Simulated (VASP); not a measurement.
# Se in VASP: single point with revPBE

Aim: the single point of Se with revPBE.

Everything below comes from runs of VASP 6.6.1. Logs are shortened: lines on timing, memory, paths and dates and some standing lists are left out, and cuts for length are marked.

**1. The cell of the first run**

The cell holds a single atom in a box, 1 atom: a = 14.000 Å, b = 14.400 Å, c = 14.800 Å, α = 90.00°, β = 90.00°, γ = 90.00°.

**2. Single point, revPBE, collinear spin**

Contents of INCAR:

```
  PREC = Accurate
  ENCUT = 400
  EDIFF = 1E-6
  ISMEAR = -1
  SIGMA = 0.01
  LREAL = F
  LASPH = T
  NELM = 200
  ALGO = Normal
  ISIF = 2
  LWAVE = F
  LCHARG = F
  ISPIN = 2
  MAGMOM = 2
  LORBIT = 11
  GGA = RE
  NBANDS = 13
  ISYM = 0
  GGA_COMPAT = F
```

Contents of KPOINTS:

```
Automatic mesh
0
Gamma
  1 1 1
```

Contents of POSCAR:

```
Se
1.0
   14.0000000000      0.0000000000      0.0000000000
    0.0000000000     14.4000000000      0.0000000000
    0.0000000000      0.0000000000     14.8000000000
Se
1
Direct
    0.5000000000      0.5000000000      0.5000000000
```

Potentials or basis: VASP PAW PBE potentials, release 64 (Se).

Started as:

```sh
> cat potpaw_PBE.64/Se/POTCAR > POTCAR
> mpirun -np 1 vasp_gam > vasp.out
```

OUTCAR:

```text
PREC = Accurate
   ENCUT = 400
   EDIFF = 1E-6
   ISMEAR = -1
   LREAL = F
   LASPH = T
   NELM = 200
   ISIF = 2
   ISPIN = 2
   LORBIT = 11
   GGA = RE
   ISYM = 0

 ion  position               nearest neighbor table
   1  0.500  0.500  0.500-

IMPORTANT INFORMATION: All symmetrisations will be switched off!
NOSYMM: (Re-)initialisation of all symmetry stuff for point group C_1.

----------------------------------------------------------------------------------------

                                     Primitive cell

  volume of cell :    2983.6800

  direct lattice vectors                    reciprocal lattice vectors
    14.000000000  0.000000000  0.000000000     0.071428571  0.000000000  0.000000000
     0.000000000 14.400000000  0.000000000     0.000000000  0.069444444  0.000000000
     0.000000000  0.000000000 14.800000000     0.000000000  0.000000000  0.067567568

  length of vectors
    14.000000000 14.400000000 14.800000000     0.071428571  0.069444444  0.067567568

  position of ions in fractional coordinates (direct lattice)
     0.500000000  0.500000000  0.500000000

  ion indices of the primitive-cell ions
   primitive index   ion index
                 1           1

----------------------------------------------------------------------------------------

 KPOINTS: Automatic mesh

Automatic generation of k-mesh.
 Grid dimensions read from file:
 generate k-points for:    1    1    1

 Generating k-lattice:

  Cartesian coordinates                     Fractional coordinates (reciprocal lattice)
     0.071428571  0.000000000  0.000000000     1.000000000  0.000000000  0.000000000
     0.000000000  0.069444444  0.000000000     0.000000000  1.000000000  0.000000000
     0.000000000  0.000000000  0.067567568     0.000000000  0.000000000  1.000000000

  Length of vectors
     0.071428571  0.069444444  0.067567568

  Shift w.r.t. Gamma in fractional coordinates (k-lattice)
     0.000000000  0.000000000  0.000000000

 Subroutine IBZKPT returns following result:
 ===========================================

 Found      1 irreducible k-points:

 Following reciprocal coordinates:
            Coordinates               Weight
  0.000000  0.000000  0.000000      1.000000
   k-points           NKPTS =      1   k-points in BZ     NKDIM =      1   number of bands    NBANDS=     13
   number of dos      NEDOS =    301   number of ions     NIONS =      1
   total plane-waves  NPLWV = 903168
   dimension x,y,z NGX =    96 NGY =   96 NGZ =   98
   dimension x,y,z NGXF=   192 NGYF=  192 NGZF=  196
   ions per type =               1
   NGX,Y,Z   is equivalent  to a cutoff of  11.40, 11.08, 11.01 a.u.
   NGXF,Y,Z  is equivalent  to a cutoff of  22.80, 22.17, 22.02 a.u.
 SYSTEM =  unknown system
   PREC   = accura    normal or accurate (medium, high low for compatibility)
   ISTART =      0    job   : 0-new  1-cont  2-samecut
   ICHARG =      2    charge: 1-file 2-atom 10-const
   ISPIN  =      2    spin polarized calculation?
   LNONCOLLINEAR =      F non collinear calculations
   LSORBIT =      F    spin-orbit coupling
   LASPH  =      T    aspherical Exc in radial PAW
   ENCUT  =  400.0 eV  29.40 Ry    5.42 a.u.  22.83 23.48 24.14*2*pi/ulx,y,z
   NELM   =    200;   NELMIN=  2; NELMDL= -5     # of ELM steps
   EDIFF  = 0.1E-05   stopping-criterion for ELM
   LREAL  =      F    real-space projection
   EDIFFG = 0.1E-04   stopping-criterion for IOM
   NSW    =      0    number of steps for IOM
   IBRION =     -1    ionic relax: 0-MD 1-quasi-New 2-CG
   NFREE  =      0    steps in history (QN), initial steepest desc. (CG)
   ISIF   =      2    stress and relaxation
   ISYM   =      0    0-nonsym 1-usesym 2-fastsym
   POTIM  = 0.5000    time-step for ionic-motion
   TEBEG  =    0.0;   TEEND  =   0.0 temperature during run
   PSTRESS=    0.0 pullay stress
   NELECT =       6.0000    total number of electrons
   NUPDOWN=      -1.0000    fix difference up-down
   EMIN   =  10.00;   EMAX   =-10.00  energy-range for DOS
   EFERMI =   0.00;   METHOD = LEGACY
   ISMEAR =    -1;   SIGMA  =   0.01  broadening in eV -4-tet -1-fermi 0-gaus
   EFERMI_NEDOS =   21; number of points for ismear=-14 and -15
   IALGO  =     38    algorithm
   IMIX   =      4    mixing-type and parameters
     AMIX     =   0.40;   BMIX     =  1.00
     AMIX_MAG =   1.60;   BMIX_MAG =  1.00
  volume/ion in A,a.u.               =    2983.68     20134.87
  Fermi-wavevector in a.u.,A,eV,Ry     =   0.206637  0.390487  0.580952  0.042699
  Thomas-Fermi vector in A             =   0.969299
   LORBIT       =     11    0 simple, 1 ext, 2 COOP (PROOUT), +10 PAW based schemes
   GGA     = RE    functional components
   LHFCALC =     F    Hartree Fock is set to
   AEXX    =    0.0000 exact exchange contribution
   IVDW    =     0    specifies the selected vdW correction
   LEPSILON=     F    determine dielectric tensor
   LRPA    =     F    only Hartree local field effects (RPA)
 spin polarized calculation
  energy-cutoff  :      400.00
  volume of cell :     2983.68
 maximum number of plane-waves:     27122
 NGX is ok and might be reduce to    90
   NGX = 45   NGY = 47   NGZ = 49

 number of electron       5.9999999 magnetization       2.0000000

 Free energy of the ion-electron system (eV)
  ---------------------------------------------------
  ext. energy  EPLUGINS =         0.00000000
  ---------------------------------------------------
  free energy    TOTEN  =        -0.80783980 eV

  energy without entropy =       -0.78874437  energy(sigma->0) =       -0.79829209

 E-fermi :  -5.4652     XC(G=0):  -0.3300

 val. band max:       -7.0224627736   @ k =   0.0000   0.0000   0.0000
 cond. band min:      -5.4582547618   @ k =   0.0000   0.0000   0.0000
 fundamental gap:      1.5642080117
 Fermi energy:        -5.4651852349

 spin component 1

 k-point     1 :       0.0000    0.0000    0.0000
  band No.  band energies     occupation
      1     -17.7916      1.00000
      2      -7.0225      1.00000
      3      -7.0225      1.00000
      4      -7.0225      1.00000
      5      -0.5787      0.00000
      6       0.3002      0.00000
      7       0.4102      0.00000
      8       0.4353      0.00000
      9       0.4632      0.00000
     10       0.6094      0.00000
     11       0.6452      0.00000
     12       1.0737      0.00000
     13       1.0946      0.00000
 Fermi energy:        -5.4651852349

 spin component 2

 k-point     1 :       0.0000    0.0000    0.0000
  band No.  band energies     occupation
      1     -16.1933      1.00000
      2      -5.4583      0.33336
      3      -5.4583      0.33334
      4      -5.4583      0.33330
      5      -0.3858      0.00000
      6       0.3458      0.00000
      7       0.4936      0.00000
      8       0.5240      0.00000
      9       0.5572      0.00000
     10       0.6234      0.00000
     11       0.6642      0.00000
     12       1.1638      0.00000
     13       1.1911      0.00000

------------------------ aborting loop because EDIFF is reached ----------------------------------------

  FORCE on cell =-STRESS in cart. coord.  units (eV):
  Direction    XX          YY          ZZ          XY          YZ          ZX
  --------------------------------------------------------------------------------------
  -------------------------------------------------------------------------------------
  Total       -0.0059884     -0.0065818     -0.0064079      0.0000470     -0.0000106     -0.0000131
  in kB       -0.0032156     -0.0035343     -0.0034409      0.0000253     -0.0000057     -0.0000070
  external PRESSURE =      -0.0033969 kB  Pullay stress =       0.0000000 kB

 VOLUME and BASIS-vectors are now :
 -----------------------------------------------------------------------------
  energy-cutoff  :      400.00
  volume of cell :     2983.68
      direct lattice vectors                 reciprocal lattice vectors
    14.000000000  0.000000000  0.000000000     0.071428571  0.000000000  0.000000000
     0.000000000 14.400000000  0.000000000     0.000000000  0.069444444  0.000000000
     0.000000000  0.000000000 14.800000000     0.000000000  0.000000000  0.067567568

 POSITION                                       TOTAL-FORCE (eV/Angst)
 -----------------------------------------------------------------------------------
      7.00000      7.20000      7.40000         0.000000      0.000000     -0.000000
 -----------------------------------------------------------------------------------
    total drift:                                0.000000      0.000000     -0.000000

  FREE ENERGIE OF THE ION-ELECTRON SYSTEM (eV)
  ---------------------------------------------------
  free  energy   TOTEN  =        -0.8078397992 eV

  energy  without entropy=       -0.7887443742  energy(sigma->0) =       -0.79829209

 total charge

# of ion       s       p       d       tot
------------------------------------------
    1        1.504   2.095   0.000   3.599

 magnetization (x)

# of ion       s       p       d       tot
------------------------------------------
    1        0.022   1.090   0.000   1.111
```

It took 7.1 min on 1 thread of Intel Xeon (Emerald Rapids), shared host; peak memory 2 GiB.

What came out:

* Free energy: -0.8078 eV
* Pressure: 0.0 GPa
* Band gap on the k mesh: zero (filled and empty bands touch)
* Net moment: 2.00 μB per cell
* Site moments: Se +1.11 μB
* Valence electrons inside the program's atomic spheres: Se 3.60

Levels at points of the mesh, in eV from the Fermi level:
Spin up:
```tsv
k point	band 2	band 3	band 4	band 5	band 6	band 7
(0.00, 0.00, 0.00)	-1.56	-1.56	-1.56	4.89	5.77	5.88
```
Spin down:
| k point | band 1 | band 2 | band 3 | band 4 | band 5 | band 6 |
| --- | --- | --- | --- | --- | --- | --- |
| (0.00, 0.00, 0.00) | -10.73 | 0.01 | 0.01 | 0.01 | 5.08 | 5.81 |

Caveat: the PAW data sets were made with another functional, which shifts forces and pressure a little.

The gap in the log of VASP goes by the Fermi energy; the results here count the filled bands.